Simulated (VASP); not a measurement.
These are PW91 GGA, VASP's PBE PAW potentials (set 64) (plane waves; VASP) values and carry that method's errors.

A VASP calculation is set up with these files.

### KPOINTS
```
k-points along high-symmetry lines
10
Line-mode
Reciprocal
  0.000000   0.000000   0.000000 ! GAMMA
  0.000000   0.500000   0.000000 ! M

  0.000000   0.500000   0.000000 ! M
 -0.333333   0.666667   0.000000 ! K

 -0.333333   0.666667   0.000000 ! K
  0.000000   0.000000   0.000000 ! GAMMA

  0.000000   0.000000   0.000000 ! GAMMA
  0.000000   0.000000   0.500000 ! A

  0.000000   0.000000   0.500000 ! A
  0.000000   0.500000   0.500000 ! L

  0.000000   0.500000   0.500000 ! L
 -0.333333   0.666667   0.500000 ! H

 -0.333333   0.666667   0.500000 ! H
  0.000000   0.000000   0.500000 ! A

  0.000000   0.500000   0.500000 ! L
  0.000000   0.500000   0.000000 ! M

 -0.333333   0.666667   0.500000 ! H
 -0.333333   0.666667   0.000000 ! K
```

**INCAR**
```
! general
SYSTEM   =  Dy
PREC     =  Accurate
ENCUT    =  520   ! plane-wave cut-off (eV)
LREAL    =  .FALSE.   ! projection in real space or not
LASPH    =  .TRUE.   ! aspherical one-centre terms
ICHARG   =  11   ! fixed density

! electronic loop
EDIFF    =  1E-7   ! SCF stop (eV)
NELM     =  100   ! most electronic steps
ALGO     =  Normal
LMAXMIX  =  6   ! l cut-off of mixed one-centre charges

! smearing
ISMEAR   =  0
SIGMA    =  0.05

! functional
GGA      =  91   ! PW91

! output
LWAVE    =  .FALSE.
LCHARG   =  .FALSE.
LORBIT   =  11
```

File POSCAR:
```
Dy
3.6214450
  0.4999999568  -0.8660252725   0.0000000000
  0.4999999568   0.8660252725   0.0000000000
  0.0000000000   0.0000000000   1.5414997101
Dy
2
Cart
  0.4999999568   0.2886756682   0.3853749275
  0.4999999568  -0.2886756682   1.1561247826
```

POTCAR, in this order: Dy_3 (PBE.64 set). Program: vasp_std. Read from the step before: CHGCAR.

Output of the run:

File OUTCAR:
```
 ion  position               nearest neighbor table
   1  0.333  0.667  0.250-   2 3.49   2 3.49   2 3.49   2 3.49   2 3.49   2 3.49
   2  0.667  0.333  0.750-   1 3.49   1 3.49   1 3.49   1 3.49   1 3.49   1 3.49
  LATTYP: Found a hexagonal cell.
 ALAT       =     3.6214445100
 C/A-ratio  =     1.5414999187
 Subroutine PRICEL returns:
 Original cell was already a primitive cell.
 Subroutine GETGRP returns: Found 24 space group operations
The static configuration has the point symmetry D_3d.
 The point group associated with its full space group is D_6h.
The dynamic configuration has the point symmetry D_3d.
 Subroutine INISYM returns: Found 24 space group operations
   k-points           NKPTS =     90   k-points in BZ     NKDIM =     90   number of bands    NBANDS=     13
   number of dos      NEDOS =    301   number of ions     NIONS =      2
   total plane-waves  NPLWV =  32928
   dimension x,y,z NGX =    28 NGY =   28 NGZ =   42
   dimension x,y,z NGXF=    56 NGYF=   56 NGZF=   84
   ions per type =               2
   PREC   = accura    normal or accurate (medium, high low for compatibility)
   ISTART =      0    job   : 0-new  1-cont  2-samecut
   ICHARG =     11    charge: 1-file 2-atom 10-const
   ISPIN  =      1    spin polarized calculation?
   LNONCOLLINEAR =      F non collinear calculations
   LSORBIT =      F    spin-orbit coupling
   INIWAV =      1    electr: 0-lowe 1-rand  2-diag
   ENCUT  =  520.0 eV  38.22 Ry    6.18 a.u.   6.73  6.73 10.38*2*pi/ulx,y,z
   NELM   =    100;   NELMIN=  2; NELMDL= -5     # of ELM steps
   EDIFF  = 0.1E-06   stopping-criterion for ELM
   LREAL  =      F    real-space projection
   NLSPLINE    = F    spline interpolate recip. space projectors
   LMAXMIX     =    6 max onsite mixed and CHGCAR
   VOSKOWN=      0    Vosko Wilk Nusair interpolation
   EDIFFG = 0.1E-05   stopping-criterion for IOM
   NSW    =      0    number of steps for IOM
   NBLOCK =      1;   KBLOCK =      1    inner block; outer block
   IBRION =     -1    ionic relax: 0-MD 1-quasi-New 2-CG
   NFREE  =      0    steps in history (QN), initial steepest desc. (CG)
   ISIF   =      2    stress and relaxation
   ISYM   =      2    0-nonsym 1-usesym 2-fastsym
   TEIN   =    0.0    initial temperature
   TEBEG  =    0.0;   TEEND  =   0.0 temperature during run
   SMASS  =  -3.00    Nose mass-parameter (am)
   PSTRESS=    0.0 pullay stress
   NELECT =      18.0000    total number of electrons
   EFERMI =   0.00;   METHOD = LEGACY
   ISMEAR =     0;   SIGMA  =   0.05  broadening in eV -4-tet -1-fermi 0-gaus
   IALGO  =     38    algorithm
   LDIAG  =      T    sub-space diagonalisation (order eigenvalues)
   IMIX   =      4    mixing-type and parameters
     AMIX     =   0.40;   BMIX     =  1.00
     AMIX_MAG =   1.60;   BMIX_MAG =  1.00
     AMIN     =   0.10
   GGA     = 91    functional components
   VOSKOWN =     0    Vosko Wilk Nusair interpolation
   LHFCALC =     F    Hartree Fock is set to
   LHFONE  =     F    Hartree Fock one center treatment
   AEXX    =    0.0000 exact exchange contribution
   IVDW    =     0    specifies the selected vdW correction
   LEPSILON=     F    determine dielectric tensor
   LRPA    =     F    only Hartree local field effects (RPA)
  energy-cutoff  :      520.00
  volume of cell :       63.40
      direct lattice vectors                 reciprocal lattice vectors
     1.810722344 -3.136262893  0.000000000     0.276132893 -0.159425411  0.000000000
     1.810722344  3.136262893  0.000000000     0.276132893  0.159425411  0.000000000
     0.000000000  0.000000000  5.582456418     0.000000000  0.000000000  0.179132612
 k-point     1 :   0.0000 0.0000 0.0000  plane waves:    1725
 k-point     2 :   0.0000 0.0556 0.0000  plane waves:    1713
 k-point     3 :   0.0000 0.1111 0.0000  plane waves:    1721
 k-point     4 :   0.0000 0.1667 0.0000  plane waves:    1705
 k-point     5 :   0.0000 0.2222 0.0000  plane waves:    1712
 k-point     6 :   0.0000 0.2778 0.0000  plane waves:    1700
 k-point     7 :   0.0000 0.3333 0.0000  plane waves:    1706
 k-point     8 :   0.0000 0.3889 0.0000  plane waves:    1698
...
```

File OSZICAR:
```
       N       E                     dE             d eps       ncg     rms          rms(c)
DAV:   1     0.513925673992E+02    0.51393E+02   -0.88820E+03  2340   0.125E+03
DAV:   2    -0.581047310316E+01   -0.57203E+02   -0.55906E+02  2350   0.315E+02
DAV:   3    -0.925812785123E+01   -0.34477E+01   -0.31875E+01  3238   0.417E+01
DAV:   4    -0.939042967122E+01   -0.13230E+00   -0.12934E+00  3048   0.887E+00
DAV:   5    -0.939525280238E+01   -0.48231E-02   -0.48064E-02  3378   0.111E+00
DAV:   6    -0.939536237713E+01   -0.10957E-03   -0.10957E-03  3207   0.146E-01
DAV:   7    -0.939536431326E+01   -0.19361E-05   -0.19364E-05  3444   0.181E-02
DAV:   8    -0.939536434100E+01   -0.27744E-07   -0.27235E-07  2831   0.204E-03
   1 F= -.93953643E+01 E0= -.93920251E+01  d E =-.667841E-02
```

### OUTCAR
```
 val. band max:        3.1609497336   @ k =   0.0000   0.5000   0.5000

 cond. band min:       3.1691643101   @ k =   0.0000   0.4444   0.5000



 k-point     1 :       0.0000    0.0000    0.0000
  band No.  band energies     occupation
      1     -20.4808      2.00000
      2     -19.9058      2.00000
      3     -19.9058      2.00000
      4     -19.7854      2.00000
      5     -19.7854      2.00000
      6     -19.7225      2.00000
      7      -1.9758      2.00000
      8       0.9633      2.00000
      9       4.5240      0.00000
     10       4.8486      0.00000
     11       4.8486      0.00000
     12       5.3727      0.00000
     13       5.5829      0.00000

 k-point     2 :       0.0000    0.0556    0.0000
  band No.  band energies     occupation
      1     -20.4740      2.00000
      2     -19.9189      2.00000
      3     -19.9105      2.00000
      4     -19.7995      2.00000
      5     -19.7869      2.00000
      6     -19.7260      2.00000
      7      -1.9024      2.00000
      8       1.0336      2.00000
      9       4.4220      0.00000
     10       4.6476      0.00000
     11       4.9178      0.00000
     12       5.4906      0.00000
     13       5.5476      0.00000

 k-point     3 :       0.0000    0.1111    0.0000
  band No.  band energies     occupation
      1     -20.4542      2.00000
      2     -19.9566      2.00000
      3     -19.9237      2.00000
      4     -19.8395      2.00000
      5     -19.7914      2.00000
      6     -19.7365      2.00000
      7      -1.6870      2.00000
      8       1.2348      2.00000
      9       4.1421      0.00000
     10       4.2730      0.00000
     11       5.1239      0.00000
     12       5.2691      0.00000
     13       5.6593      0.00000

 k-point     4 :       0.0000    0.1667    0.0000
  band No.  band energies     occupation
      1     -20.4224      2.00000
      2     -20.0145      2.00000
      3     -19.9435      2.00000
      4     -19.8994      2.00000
...
```

The 4f electrons are frozen in the core of the lanthanide potential, so 4f levels and their magnetism are missing. The run gives a metal: bands cross the Fermi level, and the small step between the printed "val. band max" and "cond. band min" is only the spacing of sampled levels around it, not a band gap. The density is held fixed in this step, so its total energy and stress have no physical meaning.

The compound is Dy in the hcp structure. It was relaxed first.
